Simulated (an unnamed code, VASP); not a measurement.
# SiC: VASP beside the unnamed code, part 2 of 2

Aim: how closely do two programs agree when they are given the same cell, functional and k mesh? The cell is generated by rule, not measured, and may not be a known phase. The cell is taken from a series of runs on this material, whose earlier steps may have relaxed, scaled, displaced or heated it; both programs get it as it stands.

VASP 6.6.1 and the unnamed code.

So far: Set-up; the unnamed code: zone-centre phonons, PBEsol.

**3. VASP: zone-centre phonons, PBEsol**

Level of this step: PBEsol; plane waves and PAW (Si, C); invented cell (VASP).

The same cell, functional, mesh and smearing now go to VASP, with its own data sets.

Lines of VASP's logs that name or quote its potential files are left out.

INCAR reads:

```
SYSTEM = SiC
PREC = Accurate
ENCUT = 600
EDIFF = 1E-08
NELM = 120
ISMEAR = 1
SIGMA = 0.15
LREAL = .FALSE.
ALGO = Normal
GGA = PS
NBANDS = 14
LORBIT = 11
LWAVE = .FALSE.
LCHARG = .FALSE.
ISIF = 2
IBRION = 8
LASPH = .TRUE.
GGA_COMPAT = .FALSE.
KPAR = 2
```

POSCAR reads:

```
SiC
1.0
    3.1677838643      0.0000000000      0.0000000000
   -1.5838919322      2.7433813001      0.0000000000
    0.0000000000      0.0000000000      4.6859849543
Si C
2 2
Direct
    0.3333333333      0.6666666667      0.2500000000
    0.6666666667      0.3333333333      0.7500000000
    0.6666666667      0.3333333333      0.2500000000
    0.3333333333      0.6666666667      0.7500000000
```

KPOINTS reads:

```
Automatic mesh
0
Gamma
15 15 8
0 0 0
```

PAW data sets: Si and C (PBE family, release 64).

On the command line:

```sh
$ mpirun -np 2 vasp_std
```

Numbers of over 12 decimals in the logs are rounded to 6 here.

Output:

```text
[banner, memory and clock lines left out]
running    2 mpi-ranks, on    1 nodes
 distrk:  each k-point on    1 cores,    2 groups
 distr:  one band on    1 cores,    1 groups

 POSCAR found type information on POSCAR SiC
 POSCAR found :  2 types and       4 ions
|                                                                             |
|               ----> ADVICE to this user running VASP <----                  |
|                                                                             |
|     You enforced a specific xc type in the INCAR file but a different       |
|     [... a line on the potential file left out ...]
|     I HOPE YOU KNOW WHAT YOU ARE DOING!                                     |
|                                                                             |

 LDA part: xc-table for (Slater+PW92), standard interpolation
 POSCAR, INCAR and KPOINTS ok, starting setup
 FFT: planning ... GRIDC
 FFT: planning ... GRID_SOFT
 FFT: planning ... GRID
 WAVECAR not read
 entering main loop
       N       E                     dE             d eps       ncg     rms          rms(c)
DAV:   1     0.356782732809E+02    0.35678E+02   -0.80016E+03  3780   0.115E+03
DAV:   2    -0.305309846099E+02   -0.66209E+02   -0.59784E+02  5266   0.183E+02
DAV:   3    -0.338588178347E+02   -0.33278E+01   -0.32992E+01  5270   0.385E+01
DAV:   4    -0.338930800651E+02   -0.34262E-01   -0.34255E-01  4198   0.457E+00
DAV:   5    -0.338935553849E+02   -0.47532E-03   -0.47514E-03  5258   0.493E-01    0.127E+01
DAV:   6    -0.301814645974E+02    0.37121E+01   -0.83305E+00  4830   0.178E+01    0.554E+00
DAV:   7    -0.300807183671E+02    0.10075E+00   -0.10144E+00  5138   0.626E+00    0.235E+00
DAV:   8    -0.300541765212E+02    0.26542E-01   -0.63675E-02  4434   0.165E+00    0.575E-01
DAV:   9    -0.300503854360E+02    0.37911E-02   -0.10548E-02  4886   0.682E-01    0.146E-01
DAV:  10    -0.300505114905E+02   -0.12605E-03   -0.61654E-04  4566   0.182E-01    0.590E-02
DAV:  11    -0.300505322995E+02   -0.20809E-04   -0.34093E-05  4888   0.505E-02    0.955E-03
DAV:  12    -0.300505324766E+02   -0.17713E-06   -0.19169E-06  4920   0.103E-02    0.349E-03
DAV:  13    -0.300505323284E+02    0.14820E-06   -0.87587E-07  4890   0.572E-03    0.761E-04
DAV:  14    -0.300505323357E+02   -0.72823E-08   -0.57215E-08  4752   0.170E-03
   1 F= -.30050532E+02 E0= -.30050639E+02  d E =0.318695E-03
 Linear response reoptimize wavefunctions to high precision
DAV:   1    -0.300505323241E+02    0.11536E-07   -0.38650E-09  4704   0.456E-04
DAV:   2    -0.300505323241E+02   -0.31832E-11   -0.48016E-11  2802   0.577E-05
 Linear response DOF=           4
 Linear response progress:
  Degree of freedom:   1/  4
       N       E                     dE             d eps       ncg     rms          rms(c)
RMM:   1    -0.202862648652E-01   -0.20286E-01    0.41163E-03 39884   0.104E+00
RMM:   2    -0.171290278489E-01    0.31572E-02   -0.13659E-03 26060   0.266E-01    0.160E-01
RMM:   3    -0.169488828723E-01    0.18014E-03   -0.15089E-04 27125   0.805E-02    0.883E-02
RMM:   4    -0.170146613684E-01   -0.65778E-04   -0.12733E-04 25857   0.719E-02    0.114E-02
RMM:   5    -0.169916192225E-01    0.23042E-04   -0.53127E-06 27915   0.136E-02    0.239E-03
RMM:   6    -0.169917262589E-01   -0.10704E-06   -0.12393E-07 28878   0.199E-03    0.124E-03
RMM:   7    -0.169897696386E-01    0.19566E-05   -0.96098E-08 29313   0.533E-04    0.648E-05
RMM:   8    -0.169899236229E-01   -0.15398E-06   -0.35222E-07 29727   0.140E-04    0.227E-05
RMM:   9    -0.169899119812E-01    0.11642E-07   -0.29981E-07 29864   0.710E-05    0.661E-06
RMM:  10    -0.169899039765E-01    0.80047E-08   -0.30493E-07 30155   0.505E-05    0.173E-06
RMM:  11    -0.169898969690E-01    0.70075E-08   -0.26731E-07 28442   0.432E-05    0.473E-07
RMM:  12    -0.169898969843E-01   -0.15296E-10   -0.30252E-07 22823   0.412E-05    0.881E-08
 first order change of Fermi-energy  -0.39400E-05
 force on displaced ion       1 direction 1 : -26.461  -0.001   0.000
 Linear response progress:
  Degree of freedom:   2/  4
       N       E                     dE             d eps       ncg     rms          rms(c)
RMM:   1    -0.253132248193E-01   -0.25313E-01    0.55771E-02 12243   0.116E+00
RMM:   2    -0.249435814378E-01    0.36964E-03   -0.22500E-03  8486   0.238E-01    0.775E-02
RMM:   3    -0.248428306588E-01    0.10075E-03   -0.36458E-04  8962   0.590E-02    0.432E-02
RMM:   4    -0.248505450860E-01   -0.77144E-05   -0.12795E-04  9272   0.325E-02    0.127E-02
RMM:   5    -0.248236304092E-01    0.26915E-04   -0.41572E-05  9282   0.119E-02    0.201E-03
RMM:   6    -0.248111170991E-01    0.12513E-04    0.64117E-07  9405   0.269E-03    0.386E-04
RMM:   7    -0.248087425834E-01    0.23745E-05    0.20912E-07  9735   0.776E-04    0.126E-04
RMM:   8    -0.248089989756E-01   -0.25639E-06   -0.36312E-08  9972   0.254E-04    0.217E-05
RMM:   9    -0.248090114660E-01   -0.12490E-07    0.13088E-07 10115   0.801E-05    0.750E-06
RMM:  10    -0.248090194197E-01   -0.79537E-08    0.14616E-07 10174   0.530E-05    0.210E-06
RMM:  11    -0.248090231410E-01   -0.37213E-08    0.11574E-07  9661   0.416E-05    0.452E-07
RMM:  12    -0.248090241697E-01   -0.10287E-08    0.20109E-07  7674   0.393E-05    0.796E-08
 first order change of Fermi-energy   0.59056E-04
 force on displaced ion       1 direction 3 :   0.000  -0.000   4.293
 Linear response progress:
  Degree of freedom:   3/  4
       N       E                     dE             d eps       ncg     rms          rms(c)
RMM:   1    -0.129309469919E+00   -0.12931E+00    0.82328E-02 35206   0.209E+00
RMM:   2    -0.126387874991E+00    0.29216E-02   -0.40085E-03 25540   0.439E-01    0.224E-01
RMM:   3    -0.126205928398E+00    0.18195E-03   -0.13638E-03 24671   0.213E-01    0.110E-01
RMM:   4    -0.127249016238E+00   -0.10431E-02   -0.10718E-03 25072   0.175E-01    0.199E-02
RMM:   5    -0.127163531886E+00    0.85484E-04   -0.16798E-05 27717   0.286E-02    0.295E-03
RMM:   6    -0.127195969092E+00   -0.32437E-04   -0.11439E-06 28836   0.560E-03    0.940E-04
RMM:   7    -0.127188746243E+00    0.72228E-05    0.45782E-08 29527   0.126E-03    0.290E-04
RMM:   9    -0.127189892704E+00    0.10814E-06   -0.29662E-07 30065   0.178E-04    0.880E-06
RMM:  10    -0.127190023726E+00   -0.13102E-06   -0.29469E-07 30221   0.115E-04    0.497E-06
RMM:  11    -0.127189972861E+00    0.50865E-07   -0.20028E-07 30040   0.980E-05    0.693E-07
RMM:  12    -0.127189977712E+00   -0.48513E-08   -0.18213E-07 28068   0.902E-05    0.381E-07
RMM:  13    -0.127189974043E+00    0.36689E-08   -0.18200E-07 22428   0.883E-05    0.121E-07
RMM:  14    -0.127189974199E+00   -0.15605E-09   -0.17505E-07 18095   0.879E-05    0.356E-08
 first order change of Fermi-energy  -0.56489E-04
 force on displaced ion       3 direction 1 : -27.256  -0.000   0.000
 Linear response progress:
  Degree of freedom:   4/  4
       N       E                     dE             d eps       ncg     rms          rms(c)
RMM:   1    -0.135369774924E+00   -0.13537E+00    0.54810E-02 11238   0.200E+00
RMM:   2    -0.133444193260E+00    0.19256E-02   -0.23109E-03  8759   0.380E-01    0.174E-01
RMM:   3    -0.133473066904E+00   -0.28874E-04   -0.17744E-03  8727   0.202E-01    0.759E-02
RMM:   4    -0.134142536766E+00   -0.66947E-03   -0.51376E-04  9121   0.109E-01    0.231E-02
RMM:   5    -0.134311075347E+00   -0.16854E-03   -0.39081E-05  9016   0.304E-02    0.597E-03
RMM:   6    -0.134362367289E+00   -0.51292E-04   -0.12211E-05  9472   0.102E-02    0.256E-03
RMM:   7    -0.134335190779E+00    0.27177E-04    0.18979E-06  9038   0.480E-03    0.296E-04
RMM:   8    -0.134335043650E+00    0.14713E-06    0.41406E-07  9920   0.769E-04    0.114E-04
RMM:   9    -0.134335860500E+00   -0.81685E-06    0.19857E-07  9952   0.321E-04    0.189E-05
RMM:  10    -0.134335784779E+00    0.75720E-07    0.61852E-07 10086   0.121E-04    0.586E-06
RMM:  11    -0.134335801781E+00   -0.17002E-07    0.51815E-07 10279   0.842E-05    0.205E-06
RMM:  12    -0.134335815747E+00   -0.13966E-07    0.31554E-07  9457   0.755E-05    0.924E-07
RMM:  13    -0.134335827500E+00   -0.11752E-07    0.17420E-07  8969   0.734E-05    0.983E-08
 first order change of Fermi-energy  -0.24362E-03
 force on displaced ion       3 direction 3 :   0.000   0.000  -1.499
 Linear response finished
```

Parts of OUTCAR (step 3):

```text
ion  position               nearest neighbor table
   1  0.333  0.667  0.250-   3 1.83   3 1.83   3 1.83   4 2.34   4 2.34   2 2.97   2 2.97   2 2.97
                             2 2.97   2 2.97   2 2.97
   2  0.667  0.333  0.750-   4 1.83   4 1.83   4 1.83   3 2.34   3 2.34   1 2.97   1 2.97   1 2.97
                             1 2.97   1 2.97   1 2.97
   3  0.667  0.333  0.250-   1 1.83   1 1.83   1 1.83   2 2.34   2 2.34
   4  0.333  0.667  0.750-   2 1.83   2 1.83   2 1.83   1 2.34   1 2.34

  LATTYP: Found a hexagonal cell.
 ALAT       =     3.1677838643
 C/A-ratio  =     1.4792628396

 Subroutine GETGRP returns: Found 24 space group operations
 (whereof 12 operations were pure point group operations)

The static configuration has the point symmetry D_3d.
 The point group associated with its full space group is D_6h.

 Found    135 irreducible k-points:

   k-points           NKPTS =    135   k-points in BZ     NKDIM =    135   number of bands    NBANDS=     14

   dimension x,y,z NGX =    28 NGY =   28 NGZ =   40
   dimension x,y,z NGXF=    56 NGYF=   56 NGZF=   80

   ENCUT  =  600.0 eV  44.10 Ry    6.64 a.u.   6.33  6.33  9.36*2*pi/ulx,y,z

   NELECT =      16.0000    total number of electrons

 k-points in reciprocal lattice and weights: Automatic mesh
   0.00000000  0.00000000  0.00000000       0.001
   0.06666667 -0.00000000  0.00000000       0.003
   0.13333333 -0.00000000  0.00000000       0.003
   0.20000000  0.00000000  0.00000000       0.003
   0.26666667 -0.00000000  0.00000000       0.003
   0.33333333  0.00000000  0.00000000       0.003
   0.40000000  0.00000000  0.00000000       0.003
   0.46666667  0.00000000  0.00000000       0.003
   0.06666667  0.06666667  0.00000000       0.003
[...]
0.33333333  0.26666667  0.50000000       0.007
   0.33333333  0.33333333  0.50000000       0.001

 average (electrostatic) potential at core
       1 -80.2858       2 -80.2858       3 -44.6677       4 -44.6677

  Total        0.0826677      0.0826677     -0.0024157     -0.0000000      0.0000000     -0.0000000
  in kB        3.2523974      3.2523974     -0.0950392     -0.0000000      0.0000000     -0.0000000
  external PRESSURE =       2.1365852 kB  Pullay stress =       0.0000000 kB

  energy-cutoff  :      600.00
  volume of cell :       40.72
      direct lattice vectors                 reciprocal lattice vectors
     3.167783864  0.000000000  0.000000000     0.315678103  0.182256838  0.000000000
    -1.583891932  2.743381300  0.000000000     0.000000000  0.364513675  0.000000000
     0.000000000  0.000000000  4.685984954     0.000000000  0.000000000  0.213402307

 POSITION                                       TOTAL-FORCE (eV/Angst)
 -----------------------------------------------------------------------------------
     -0.00000      1.82892      1.17150         0.000000     -0.000000      0.000000
      1.58389      0.91446      3.51449        -0.000000      0.000000      0.000000
      1.58389      0.91446      1.17150        -0.000000      0.000000      0.000000
     -0.00000      1.82892      3.51449        -0.000000      0.000000      0.000000
 -----------------------------------------------------------------------------------
    total drift:                                0.000000     -0.000000      0.000000

 Eigenvectors and eigenvalues of the dynamical matrix
 ----------------------------------------------------

   1 f  =   27.792924 THz   174.628093 2PiTHz  927.072163 cm-1   114.942247 meV
             X         Y         Z           dx          dy          dz
     -0.000000  1.828921  1.171496     0.349949   -0.098037   -0.000000
      1.583892  0.914460  3.514489    -0.349949    0.098037   -0.000000
      1.583892  0.914460  1.171496    -0.584081    0.163628   -0.000000
     -0.000000  1.828921  3.514489     0.584081   -0.163628   -0.000000

   2 f  =   27.792924 THz   174.628093 2PiTHz  927.072163 cm-1   114.942247 meV
             X         Y         Z           dx          dy          dz
     -0.000000  1.828921  1.171496    -0.098037   -0.349949   -0.000000
      1.583892  0.914460  3.514489     0.098037    0.349949    0.000000
      1.583892  0.914460  1.171496     0.163628    0.584081   -0.000000
     -0.000000  1.828921  3.514489    -0.163628   -0.584081   -0.000000

   3 f  =   27.511807 THz   172.861783 2PiTHz  917.695107 cm-1   113.779641 meV
             X         Y         Z           dx          dy          dz
     -0.000000  1.828921  1.171496    -0.372687    0.104407   -0.000000
      1.583892  0.914460  3.514489    -0.372687    0.104407   -0.000000
      1.583892  0.914460  1.171496     0.569841   -0.159639   -0.000000
     -0.000000  1.828921  3.514489     0.569841   -0.159639   -0.000000

   4 f  =   27.511807 THz   172.861783 2PiTHz  917.695107 cm-1   113.779641 meV
             X         Y         Z           dx          dy          dz
     -0.000000  1.828921  1.171496     0.104407    0.372687   -0.000000
      1.583892  0.914460  3.514489     0.104407    0.372687    0.000000
      1.583892  0.914460  1.171496    -0.159639   -0.569841   -0.000000
     -0.000000  1.828921  3.514489    -0.159639   -0.569841   -0.000000

   5 f  =   17.588213 THz   110.509999 2PiTHz  586.679624 cm-1    72.738970 meV
             X         Y         Z           dx          dy          dz
     -0.000000  1.828921  1.171496     0.000000    0.000000   -0.204089
      1.583892  0.914460  3.514489    -0.000000   -0.000000    0.204089
      1.583892  0.914460  1.171496    -0.000000   -0.000000    0.677014
     -0.000000  1.828921  3.514489     0.000000    0.000000   -0.677014

   6 f  =    6.356445 THz    39.938721 2PiTHz  212.028179 cm-1    26.288132 meV
             X         Y         Z           dx          dy          dz
     -0.000000  1.828921  1.171496    -0.584073    0.163654   -0.000000
      1.583892  0.914460  3.514489     0.584073   -0.163654   -0.000000
      1.583892  0.914460  1.171496    -0.349945    0.098053   -0.000000
     -0.000000  1.828921  3.514489     0.349945   -0.098053   -0.000000

   7 f  =    6.356445 THz    39.938721 2PiTHz  212.028179 cm-1    26.288132 meV
             X         Y         Z           dx          dy          dz
     -0.000000  1.828921  1.171496    -0.163654   -0.584073   -0.000000
      1.583892  0.914460  3.514489     0.163654    0.584073   -0.000000
      1.583892  0.914460  1.171496    -0.098053   -0.349945   -0.000000
     -0.000000  1.828921  3.514489     0.098053    0.349945   -0.000000

   8 f  =    0.000773 THz     0.004857 2PiTHz    0.025787 cm-1     0.003197 meV
             X         Y         Z           dx          dy          dz
     -0.000000  1.828921  1.171496    -0.000000   -0.000000    0.591812
      1.583892  0.914460  3.514489    -0.000000   -0.000000    0.591812
      1.583892  0.914460  1.171496    -0.000000   -0.000000    0.386986
     -0.000000  1.828921  3.514489    -0.000000   -0.000000    0.386986

   9 f/i=    0.001092 THz     0.006859 2PiTHz    0.036415 cm-1     0.004515 meV
             X         Y         Z           dx          dy          dz
     -0.000000  1.828921  1.171496     0.217676   -0.550292   -0.000000
      1.583892  0.914460  3.514489     0.217676   -0.550292   -0.000000
      1.583892  0.914460  1.171496     0.142364   -0.359901   -0.000000
     -0.000000  1.828921  3.514489     0.142364   -0.359901   -0.000000

  10 f/i=    0.001092 THz     0.006859 2PiTHz    0.036415 cm-1     0.004515 meV
             X         Y         Z           dx          dy          dz
     -0.000000  1.828921  1.171496    -0.550292   -0.217676   -0.000000
      1.583892  0.914460  3.514489    -0.550292   -0.217676   -0.000000
      1.583892  0.914460  1.171496    -0.359901   -0.142364   -0.000000
     -0.000000  1.828921  3.514489    -0.359901   -0.142364   -0.000000

  11 f/i=    2.457766 THz    15.442597 2PiTHz   81.982240 cm-1    10.164498 meV
             X         Y         Z           dx          dy          dz
     -0.000000  1.828921  1.171496    -0.000000   -0.000000    0.677014
      1.583892  0.914460  3.514489    -0.000000   -0.000000   -0.677014
      1.583892  0.914460  1.171496    -0.000000   -0.000000    0.204089
     -0.000000  1.828921  3.514489    -0.000000   -0.000000   -0.204089

  12 f/i=   17.804547 THz   111.869268 2PiTHz  593.895761 cm-1    73.633657 meV
             X         Y         Z           dx          dy          dz
     -0.000000  1.828921  1.171496    -0.000000    0.000000   -0.386986
      1.583892  0.914460  3.514489    -0.000000   -0.000000   -0.386986
      1.583892  0.914460  1.171496    -0.000000    0.000000    0.591812
     -0.000000  1.828921  3.514489    -0.000000    0.000000    0.591812

 ELASTIC MODULI CONTR FROM IONIC RELAXATION (kBar)
 Direction    XX          YY          ZZ          XY          YZ          ZX
 --------------------------------------------------------------------------------
 XX        -991.4965    991.4965      0.0000      0.0000      0.0000      0.0000
 YY         991.4965   -991.4965     -0.0000      0.0000     -0.0000     -0.0000
 ZZ           0.0000     -0.0000     -0.0000     -0.0000      0.0000      0.0000
 XY           0.0000      0.0000     -0.0000   -991.4965      0.0000      0.0000
 YZ           0.0000     -0.0000      0.0000      0.0000     -0.0000     -0.0000
 ZX           0.0000     -0.0000      0.0000      0.0000     -0.0000     -0.0000
 --------------------------------------------------------------------------------
```

**4. Comparison**

Known differences besides the potentials themselves: VASP's run holds the zone centre alone; the cutoff is 420 eV in the unnamed code and 600 eV in VASP; the unnamed code makes its cores anew for this functional, VASP keeps those of its PBE data sets. Total energies have different zeros and are not compared.

Compared:

```tsv
quantity	unnamed code	VASP	difference
optical mode 1 (imaginary, printed as negative) (cm⁻¹)	-592.9	-593.9	+1.0
optical mode 2 (imaginary, printed as negative) (cm⁻¹)	-88.0	-82.0	-6.0
optical mode 3 to 4 (cm⁻¹)	212.4	212.0	+0.17 %
optical mode 5 (cm⁻¹)	586.0	586.7	-0.11 %
optical mode 6 to 7 (cm⁻¹)	916.0	917.7	-0.18 %
optical mode 8 to 9 (cm⁻¹)	925.1	927.1	-0.21 %
```

Modes are paired by rising frequency, not by their patterns, so a pair may set unlike modes beside each other; they are those without the splitting of longitudinal modes.

**5. Summary of results**

| Item | Value |
| --- | --- |
| r.m.s. difference of the optical zone-centre modes, each program's sorted by frequency (zone-centre phonons, PBEsol) | 2.4 cm⁻¹ |

In words: The r.m.s. difference of the optical zone-centre modes, each program's sorted by frequency is 2.4 cm⁻¹ (zone-centre phonons, PBEsol). Such differences can come from data sets, numerical settings and the points named under the comparisons, not from the functional's error against experiment.

[Lines on the potential files, build, host, timing and source positions are cut from VASP's logs without a mark.]

[Logs are printed without paths, hosts, clocks, repeated set-up lines and the standing remarks that a program may print on its own settings, such as how far it seeks lower states.]

[Hosts, paths, dates, database ids (printed as entryN), source tags and the programs' standing remarks are cut or masked in the printed files.]

[VASP runs that did not converge can be left out without a line of their own.]
